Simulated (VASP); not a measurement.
VASP runs on Eu (space group Im-3m) share one base input (PBE GGA, plane waves, VASP's PBE PAW potentials (set 64)) and change the settings named in each case.

**POSCAR**
```
Eu
1.0
 -2.2040850000   2.2040850000   2.2040850000
  2.2040850000  -2.2040850000   2.2040850000
  2.2040850000   2.2040850000  -2.2040850000
Eu
1
Cart
  0.0000000000   0.0000000000   0.0000000000
```

### INCAR
```
SYSTEM = Eu
PREC = Accurate
ENCUT = 300
EDIFF = 1E-6
NELM = 100
ALGO = Normal
LREAL = .FALSE.
LASPH = .TRUE.
ISMEAR = 0
SIGMA = 0.272
GGA = PE
LMAXMIX = 6
LWAVE = .FALSE.
LCHARG = .FALSE.
ISIF = 2
ISPIN = 2
LORBIT = 11
```

**KPOINTS**
```
Automatic mesh
0
Gamma
9 9 9
0 0 0
```

POTCAR, in this order: Eu (PBE.64 set). Program: vasp_std. The INCAR's line for the spin-polarised start is left out here.

```tsv
change	E(σ→0) (eV/atom)	pressure (GPa)	moment (μB)	−TS (eV)
base run	-11.3670	-2.31	7.30	-0.0810
KPOINTS 1×1×1 Γ-centred mesh	-15.4266	4.69	7.00	-0.0019
KPOINTS 2×2×2 Γ-centred mesh	-11.9749	-9.71	6.80	-0.1009
KPOINTS 3×3×3 Γ-centred mesh	-11.3237	-2.27	7.98	-0.0937
KPOINTS 4×4×4 Γ-centred mesh	-11.3686	-1.76	7.27	-0.0831
KPOINTS 5×5×5 Γ-centred mesh	-11.3752	-2.38	7.24	-0.0695
KPOINTS 6×6×6 Γ-centred mesh	-11.3707	-2.25	7.36	-0.0799
KPOINTS 7×7×7 Γ-centred mesh	-11.3646	(withheld)	(withheld)	(withheld)
KPOINTS 10×10×10 Γ-centred mesh	-11.3674	-2.33	7.32	-0.0807
KPOINTS 12×12×12 Γ-centred mesh	-11.3669	-2.30	7.32	-0.0815
KPOINTS 14×14×14 Γ-centred mesh	-11.3671	-2.27	7.31	-0.0814
KPOINTS 17×17×17 Γ-centred mesh	-11.3671	-2.28	7.31	-0.0811
KPOINTS 21×21×21 Γ-centred mesh	-11.3671	-2.29	7.31	-0.0812
```

### Question
Some entries are withheld; supply them.

### Answer

- KPOINTS 7×7×7 Γ-centred mesh, pressure (GPa): -2.24
- KPOINTS 7×7×7 Γ-centred mesh, moment (μB): 7.34
- KPOINTS 7×7×7 Γ-centred mesh, −TS (eV): -0.0842

Energies of different potentials or functionals have different zeros.  The run has a spin-polarised start. At 300 eV the pressure can carry a Pulay error.

Left out are runs that ran out of time, are held back, or changed the cell or the kind of run, fixed moments of cells without a moment, rows past the twelfth, gaps on odd meshes, pressures of charged cells and columns that move by less than the noise.

The structure comes from a computed database's Eu entry; how it stands against other phases isn't given here. The cell was not relaxed at this level, its lattice was scaled by up to 2.5 %. The spin order is the one that the start imposed; others were not tried in this run.
